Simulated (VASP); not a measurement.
Here is the system:

```xyz
4
Lattice="-1.9088 1.9088 4.2702 1.9088 -1.9088 4.2702 1.9088 1.9088 -4.2702" Properties=species:S:1:pos:R:3 pbc="T T T"
Ti     0.0000     0.0000     0.0000
Al     0.0000     0.0000     4.2702
Al     0.0000     1.9088     2.1351
Al     1.9088     0.0000     2.1351
```

Method: PBEsol GGA, VASP's PBE PAW potentials (set 64) (plane waves; VASP 6.6.1). Settings: 400 eV cut-off, 13×13×13 Γ-centred mesh, tetrahedra with Blöchl corrections, potentials Ti_sv Al.

Question: Tabulate the total density of states (states/eV per cell) against energy (eV; zero at the valence-band maximum or, without a gap, the Fermi level).

Answer: 
(E (eV), DOS (states/eV)): (-9.90, 0.18); (-9.37, 0.37); (-8.84, 0.51); (-8.20, 0.66); (-7.67, 0.72); (-7.13, 0.78); (-6.60, 1.11); (-6.07, 1.06); (-5.43, 0.85); (-4.90, 1.09); (-4.36, 1.26); (-3.83, 1.24); (-3.30, 1.32); (-2.66, 1.75); (-2.13, 1.92); (-1.60, 2.58); (-1.06, 4.03); (-0.42, 2.63); (0.11, 1.61); (0.64, 1.16); (1.17, 1.47); (1.70, 4.86)The run held only 14 bands, so the table stops where they begin to run out; its highest points may already miss some empty states.
Within 2 eV below the Fermi level the largest weight inside VASP's projection spheres is Ti d, then Al p.

The compound is TiAl3 in the sg139 structure. It was relaxed first. The electron count is odd and the run is not spin-polarised, which forces a metal.
